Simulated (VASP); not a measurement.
# YS (Fm-3m) in VASP: notebook

YS is run at these levels: PBEsol; tasks: electric field gradients, single point.

Everything below comes from runs of VASP 6.6.1. Logs are shortened: lines on timing, memory, paths and dates and some standing lists are left out, and cuts for length are marked.

**1. The cell of the first run**

The structure is cubic, space group Fm-3m (No. 225). The conventional cell has a = 5.460 Å, b = 5.460 Å, c = 5.460 Å, α = 90.00°, β = 90.00°, γ = 90.00°. Within 3.6 Å of Y (site symmetry m-3m) lie 6 S at 2.73 Å. S (site symmetry m-3m) has 6 Y at 2.73 Å within 3.6 Å.

**2. Electric field gradients, PBEsol**

The input, INCAR:

```
SYSTEM = YS
ALGO = Normal ; EDIFF = 1E-8
ENCUT = 520 ; GGA = PS
ISIF = 2 ; ISMEAR = -1
LASPH = .True. ; LCHARG = .False.
LEFG = .True. ; LREAL = .False.
LWAVE = .False. ; NBANDS = 16
NELM = 80 ; PREC = Accurate
SIGMA = 0.02
```

The input, KPOINTS:

```
k-points
0
Gamma
  9 9 9
  0 0 0
```

The input, POSCAR:

```
YS
1.0
    0.0000000000      2.7300911120      2.7300911120
    2.7300911120      0.0000000000      2.7300911120
    2.7300911120      2.7300911120      0.0000000000
Y S
1 1
Direct
    0.5000000000      0.5000000000      0.5000000000
    0.0000000000      0.0000000000      0.0000000000
```

Potentials or basis: VASP PAW PBE potentials, release 64 (Y_sv, S).

On the command line:

```
cat potpaw_PBE.64/Y_sv/POTCAR potpaw_PBE.64/S/POTCAR > POTCAR
mpirun -np 1 vasp_std > vasp.out
```

OUTCAR:

```text
SYSTEM = YS
   EDIFF = 1E-8
   ENCUT = 520
   GGA = PS
   ISIF = 2
   ISMEAR = -1
   LASPH = .True.
   LREAL = .False.
   NELM = 80
   PREC = Accurate

 ion  position               nearest neighbor table
   1  0.500  0.500  0.500-   2 2.73   2 2.73   2 2.73   2 2.73   2 2.73   2 2.73
   2  0.000  0.000  0.000-   1 2.73   1 2.73   1 2.73   1 2.73   1 2.73   1 2.73

  LATTYP: Found a face centered cubic cell.
 ALAT       =     5.4601822240

  Lattice vectors:

 A1 = (   0.0000000000,   2.7300911120,   2.7300911120)
 A2 = (   2.7300911120,   0.0000000000,   2.7300911120)
 A3 = (   2.7300911120,   2.7300911120,   0.0000000000)

Analysis of symmetry for initial positions (statically):
=====================================================================
 Subroutine PRICEL returns:
 Original cell was already a primitive cell.

 Routine SETGRP: Setting up the symmetry group for a
 face centered cubic supercell.

 Subroutine GETGRP returns: Found 48 space group operations
 (whereof 48 operations were pure point group operations)
 out of a pool of 48 trial point group operations.

The static configuration has the point symmetry O_h .

Analysis of symmetry for dynamics (positions and initial velocities):
=====================================================================
 Subroutine PRICEL returns:
 Original cell was already a primitive cell.

 Routine SETGRP: Setting up the symmetry group for a
 face centered cubic supercell.

 Subroutine GETGRP returns: Found 48 space group operations
 (whereof 48 operations were pure point group operations)
 out of a pool of 48 trial point group operations.

The dynamic configuration has the point symmetry O_h .

 Subroutine INISYM returns: Found 48 space group operations
 (whereof 48 operations are pure point group operations),
 and found     1 'primitive' translations

----------------------------------------------------------------------------------------

                                     Primitive cell

  volume of cell :      40.6969

  direct lattice vectors                    reciprocal lattice vectors
     0.000000000  2.730091112  2.730091112    -0.183144071  0.183144071  0.183144071
     2.730091112  0.000000000  2.730091112     0.183144071 -0.183144071  0.183144071
[... 118 lines left out ...]
  volume of cell :       40.70
 maximum number of plane-waves:      1113
 NGX is ok and might be reduce to    30
   NGX = 15   NGY = 15   NGZ = 15

 number of electron      17.0000000 magnetization

 Free energy of the ion-electron system (eV)
  ---------------------------------------------------
  ext. energy  EPLUGINS =         0.00000000
  ---------------------------------------------------
  free energy    TOTEN  =       -15.48070775 eV

  energy without entropy =      -15.47853578  energy(sigma->0) =      -15.47962176

 E-fermi :   6.8406     XC(G=0): -10.7536

 val. band max:        6.8325854221   @ k =   0.4444   0.2222   0.1111
 cond. band min:       6.8953022878   @ k =   0.1111   0.0000   0.0000
 fundamental gap:      0.0627168656
 Fermi energy:         6.8406175724

 k-point     1 :       0.0000    0.0000    0.0000
  band No.  band energies     occupation
      1     -36.3584      2.00000
      2     -16.3175      2.00000
      3     -16.3175      2.00000
      4     -16.3175      2.00000
      5      -8.2914      2.00000
      6       3.4664      2.00000
[... 433 lines left out ...]
      3     -16.4486      2.00000
      4     -16.4486      2.00000
      5      -7.6260      2.00000
      6       1.2296      2.00000
[... 8 lines left out ...]
     15      14.5616      0.00000
     16      17.1878      0.00000

 [... further k-points ...]
[... 5 lines left out ...]
  --------------------------------------------------------------------------------------
  -------------------------------------------------------------------------------------
  Total       -0.0188147     -0.0188147     -0.0188147      0.0000000      0.0000000      0.0000000
  in kB       -0.7407064     -0.7407064     -0.7407064      0.0000000      0.0000000      0.0000000
  external PRESSURE =      -0.7407064 kB  Pullay stress =       0.0000000 kB

 VOLUME and BASIS-vectors are now :
 -----------------------------------------------------------------------------
  energy-cutoff  :      520.00
  volume of cell :       40.70
      direct lattice vectors                 reciprocal lattice vectors
     0.000000000  2.730091112  2.730091112    -0.183144071  0.183144071  0.183144071
     2.730091112  0.000000000  2.730091112     0.183144071 -0.183144071  0.183144071
     2.730091112  2.730091112  0.000000000     0.183144071  0.183144071 -0.183144071

 POSITION                                       TOTAL-FORCE (eV/Angst)
 -----------------------------------------------------------------------------------
      2.73009      2.73009      2.73009         0.000000      0.000000      0.000000
      0.00000      0.00000      0.00000        -0.000000     -0.000000     -0.000000
 -----------------------------------------------------------------------------------
    total drift:                                0.000000     -0.000000      0.000000

  FREE ENERGIE OF THE ION-ELECTRON SYSTEM (eV)
  ---------------------------------------------------
  free  energy   TOTEN  =       -15.4807077452 eV

  energy  without entropy=      -15.4785357789  energy(sigma->0) =      -15.47962176

 Electric field gradients (V/A^2)
---------------------------------------------------------------------
 ion       V_xx      V_yy      V_zz      V_xy      V_xz      V_yz
---------------------------------------------------------------------
   1       0.000     0.000    -0.000    -0.000    -0.000    -0.000
   2      -0.000    -0.000     0.000    -0.000    -0.000    -0.000
---------------------------------------------------------------------

 Electric field gradients after diagonalization (V/A^2)
 (convention: |V_zz| > |V_xx| > |V_yy|)
----------------------------------------------------------------------
 ion       V_xx      V_yy      V_zz     asymmetry (V_yy - V_xx)/ V_zz
----------------------------------------------------------------------
   1       0.000     0.000    -0.000       0.000
   2       0.000     0.000    -0.000       0.000
----------------------------------------------------------------------

           NMR quadrupolar parameters

 Cq : quadrupolar parameter    Cq=e*Q*V_zz/h
 eta: asymmetry parameters     (V_yy - V_xx)/ V_zz
 Q  : nuclear electric quadrupole moment in mb (millibarn)
----------------------------------------------------------------------
 ion       Cq(MHz)       eta       Q (mb)
----------------------------------------------------------------------
   1      -0.000       0.000       1.000
   2      -0.000       0.000       1.000
----------------------------------------------------------------------
```

stdout:

```text
POSCAR found type information on POSCAR Y S
 POSCAR found :  2 types and       2 ions
 scaLAPACK will be used
 -----------------------------------------------------------------------------
|                                                                             |
|                                                                             |
|     You enforced a specific xc type in the INCAR file but a different       |
|     I HOPE YOU KNOW WHAT YOU ARE DOING!                                     |
|                                                                             |
 -----------------------------------------------------------------------------

 LDA part: xc-table for (Slater+PW92), standard interpolation
 POSCAR, INCAR and KPOINTS ok, starting setup
 FFT: planning ... GRIDC
 FFT: planning ... GRID_SOFT
 FFT: planning ... GRID
 WAVECAR not read
 entering main loop
ion   1

ion   2
```

Wall time 21 s (1 thread of Intel Xeon Platinum 8488C (Sapphire Rapids), shared host); peak memory 0.19 GiB.

Results:

```yaml
Free_energy: -15.4807 eV
Pressure: -0.1 GPa
Band_gap_on_the_k_mesh: zero (an odd number of electrons rules out a gap without spin polarisation)
Largest_electric_field_gradient_by_atom: under 0.05 V/Å² on every atom
```

Caveat: the PAW data sets were made with another functional, which shifts forces and pressure a little.

**3. Single point, PBEsol**

POSCAR is that of step 2.

The input, INCAR.step1:

```
PREC     = Accurate       # precision mode
ENCUT    = 520            # plane-wave cutoff, eV
EDIFF    = 1E-7           # SCF threshold, eV
ISMEAR   = -1             # smearing method
SIGMA    = 0.02           # smearing width, eV
LREAL    = F              # projectors in reciprocal space
LASPH    = T              # aspherical terms in the spheres
NELM     = 80             # most SCF steps
ALGO     = Normal         # electronic algorithm
ISIF     = 2              # what is computed and relaxed
LWAVE    = F              # write WAVECAR
LCHARG   = T              # write CHGCAR
LMAXMIX  = 4              # l up to which the mixer works
GGA      = PS             # functional
NBANDS   = 16             # bands
```

The input, KPOINTS.step1:

```
regular mesh
0
Gamma
  9 9 9
```

The input, INCAR.step2:

```
PREC     = Accurate       # precision mode
ENCUT    = 520            # plane-wave cutoff, eV
EDIFF    = 1E-7           # SCF threshold, eV
ISMEAR   = -5             # smearing method
SIGMA    = 0.02           # smearing width, eV
LREAL    = F              # projectors in reciprocal space
LASPH    = T              # aspherical terms in the spheres
NELM     = 80             # most SCF steps
ALGO     = Normal         # electronic algorithm
ISIF     = 2              # what is computed and relaxed
LWAVE    = F              # write WAVECAR
LCHARG   = F              # write CHGCAR
LMAXMIX  = 4              # l up to which the mixer works
GGA      = PS             # functional
LORBIT   = 11             # projections on sites
NEDOS    = 1001           # points of the DOS
ICHARG   = 11             # starting density
```

The input, KPOINTS.step2:

```
regular mesh
0
Gamma
  14 14 14
```

Potentials or basis: VASP PAW PBE potentials, release 64 (Y_sv, S).

On the command line:

```
cat potpaw_PBE.64/Y_sv/POTCAR potpaw_PBE.64/S/POTCAR > POTCAR
cp INCAR.step1 INCAR
cp KPOINTS.step1 KPOINTS
mpirun -np 1 vasp_std > vasp.out
cp INCAR.step2 INCAR
cp KPOINTS.step2 KPOINTS
mpirun -np 1 vasp_std > vasp.out
```

OUTCAR:

```text
PREC = Accurate
   ENCUT = 520
   EDIFF = 1E-7
   ISMEAR = -5
   LREAL = F
   LASPH = T
   NELM = 80
   ISIF = 2
   GGA = PS
   LORBIT = 11
   ICHARG = 11

 ion  position               nearest neighbor table
   1  0.500  0.500  0.500-   2 2.73   2 2.73   2 2.73   2 2.73   2 2.73   2 2.73
   2  0.000  0.000  0.000-   1 2.73   1 2.73   1 2.73   1 2.73   1 2.73   1 2.73

  LATTYP: Found a face centered cubic cell.
 ALAT       =     5.4601822240

  Lattice vectors:

 A1 = (   0.0000000000,   2.7300911120,   2.7300911120)
 A2 = (   2.7300911120,   0.0000000000,   2.7300911120)
 A3 = (   2.7300911120,   2.7300911120,   0.0000000000)

Analysis of symmetry for initial positions (statically):
=====================================================================
 Subroutine PRICEL returns:
 Original cell was already a primitive cell.

 Routine SETGRP: Setting up the symmetry group for a
 face centered cubic supercell.

 Subroutine GETGRP returns: Found 48 space group operations
 (whereof 48 operations were pure point group operations)
 out of a pool of 48 trial point group operations.

The static configuration has the point symmetry O_h .

Analysis of symmetry for dynamics (positions and initial velocities):
=====================================================================
 Subroutine PRICEL returns:
 Original cell was already a primitive cell.

 Routine SETGRP: Setting up the symmetry group for a
 face centered cubic supercell.

 Subroutine GETGRP returns: Found 48 space group operations
 (whereof 48 operations were pure point group operations)
 out of a pool of 48 trial point group operations.

The dynamic configuration has the point symmetry O_h .

 Subroutine INISYM returns: Found 48 space group operations
 (whereof 48 operations are pure point group operations),
 and found     1 'primitive' translations

----------------------------------------------------------------------------------------

                                     Primitive cell

[... 124 lines left out ...]
 Fermi weights with tetrahedron method with Bloechl corrections
  energy-cutoff  :      520.00
  volume of cell :       40.70
 maximum number of plane-waves:      1113
 NGX is ok and might be reduce to    30

 number of electron      17.0000000 magnetization

 Free energy of the ion-electron system (eV)
  ---------------------------------------------------
  ext. energy  EPLUGINS =         0.00000000
  ---------------------------------------------------
  free energy    TOTEN  =       -15.47396622 eV

  energy without entropy =      -15.47396622  energy(sigma->0) =      -15.47396622

 E-fermi :   6.8677     XC(G=0): -10.7536

 val. band max:        6.8823482680   @ k =  -0.1429   0.0714   0.0000
 cond. band min:       6.8006481011   @ k =  -0.0714   0.0714   0.0000
 fundamental gap:     -0.0817001670
 Fermi energy:         6.8676633898

 k-point     1 :       0.0000    0.0000    0.0000
  band No.  band energies     occupation
      1     -36.3584      2.00000
      2     -16.3175      2.00000
      3     -16.3175      2.00000
      4     -16.3175      2.00000
      5      -8.2914      2.00000
      6       3.4664      2.00000
      7       3.4664      2.00000
      8       3.4664      2.00000
      9       6.6424      2.00000
     10       6.6424      2.12446
     11       6.6424      2.12446
     12       7.5032      0.00000
[... 331 lines left out ...]
 k-point    24 :       0.2857    0.1429    0.0000
  band No.  band energies     occupation
      1     -36.3392      2.00000
      2     -16.5532      2.00000
      3     -16.3655      2.00000
      4     -16.3579      2.00000
      5      -7.6309      2.00000
      6       1.0087      2.00000
      7       2.3922      2.00000
      8       2.6016      2.00000
      9       6.1546      2.00132
     10       8.3642      0.00000
     11       8.4732      0.00000
     12       9.0965      0.00000

 [... further k-points ...]
[... 5 lines left out ...]
  --------------------------------------------------------------------------------------
  -------------------------------------------------------------------------------------
  Total       -0.0076173     -0.0076173     -0.0076173      0.0000000      0.0000000      0.0000000
  in kB       -0.2998803     -0.2998803     -0.2998803      0.0000000      0.0000000      0.0000000
  external PRESSURE =      -0.2998803 kB  Pullay stress =       0.0000000 kB

 VOLUME and BASIS-vectors are now :
 -----------------------------------------------------------------------------
  energy-cutoff  :      520.00
  volume of cell :       40.70
      direct lattice vectors                 reciprocal lattice vectors
     0.000000000  2.730091112  2.730091112    -0.183144071  0.183144071  0.183144071
     2.730091112  0.000000000  2.730091112     0.183144071 -0.183144071  0.183144071
     2.730091112  2.730091112  0.000000000     0.183144071  0.183144071 -0.183144071

 POSITION                                       TOTAL-FORCE (eV/Angst)
 -----------------------------------------------------------------------------------
      2.73009      2.73009      2.73009         0.000000      0.000000      0.000000
      0.00000      0.00000      0.00000        -0.000000      0.000000      0.000000
 -----------------------------------------------------------------------------------
    total drift:                                0.000000     -0.000000      0.000000

  FREE ENERGIE OF THE ION-ELECTRON SYSTEM (eV)
  ---------------------------------------------------
  free  energy   TOTEN  =       -15.4739662153 eV

  energy  without entropy=      -15.4739662153  energy(sigma->0) =      -15.47396622

 total charge

# of ion       s       p       d       f       tot
--------------------------------------------------
    1        2.153   6.341   1.158   0.068   9.720
    2        1.307   2.456   0.000   0.000   3.763
--------------------------------------------------
tot          3.459   8.798   1.158   0.068  13.483
```

OSZICAR.step1:

```text
N       E                     dE             d eps       ncg     rms          rms(c)
DAV:   1     0.571571026613E+02    0.57157E+02   -0.76745E+03  1120   0.951E+02
DAV:   2    -0.124457089895E+02   -0.69603E+02   -0.65751E+02  1504   0.212E+02
DAV:   3    -0.161479198319E+02   -0.37022E+01   -0.36806E+01  1744   0.370E+01
DAV:   4    -0.162310595051E+02   -0.83140E-01   -0.83106E-01  1400   0.529E+00
DAV:   5    -0.162329027809E+02   -0.18433E-02   -0.18433E-02  1552   0.640E-01    0.278E+01
DAV:   6    -0.155457939917E+02    0.68711E+00   -0.91699E-01  1352   0.618E+00    0.202E+01
DAV:   7    -0.154943292736E+02    0.51465E-01   -0.42007E-01  1688   0.415E+00    0.599E+00
DAV:   8    -0.154816242726E+02    0.12705E-01   -0.89081E-02  1344   0.189E+00    0.514E-01
DAV:   9    -0.154808004710E+02    0.82380E-03   -0.66211E-03  1248   0.544E-01    0.211E-01
DAV:  10    -0.154807097305E+02    0.90741E-04   -0.34466E-04  1448   0.157E-01    0.143E-01
DAV:  11    -0.154807141756E+02   -0.44451E-05   -0.12768E-04  1440   0.795E-02    0.102E-01
DAV:  12    -0.154807078212E+02    0.63544E-05   -0.24171E-05  1344   0.368E-02    0.317E-02
DAV:  13    -0.154807078816E+02   -0.60458E-07   -0.14950E-06  1400   0.913E-03    0.977E-03
DAV:  14    -0.154807077750E+02    0.10662E-06   -0.39394E-07  1352   0.459E-03    0.333E-03
DAV:  15    -0.154807077370E+02    0.37978E-07   -0.33519E-08   696   0.149E-03
   1 F= -.15480708E+02 E0= -.15479622E+02  d E =-.217196E-02
```

It took 41 s on 1 thread of Intel Xeon Platinum 8488C (Sapphire Rapids), shared host; peak memory 0.21 GiB.

Results:

```
Valence electrons inside the program's atomic spheres : Y 9.72; S 3.76
```

Caveat: the PAW data sets were made with another functional, which shifts forces and pressure a little.

The gap in the log of VASP goes by the Fermi energy; the results here count the filled bands.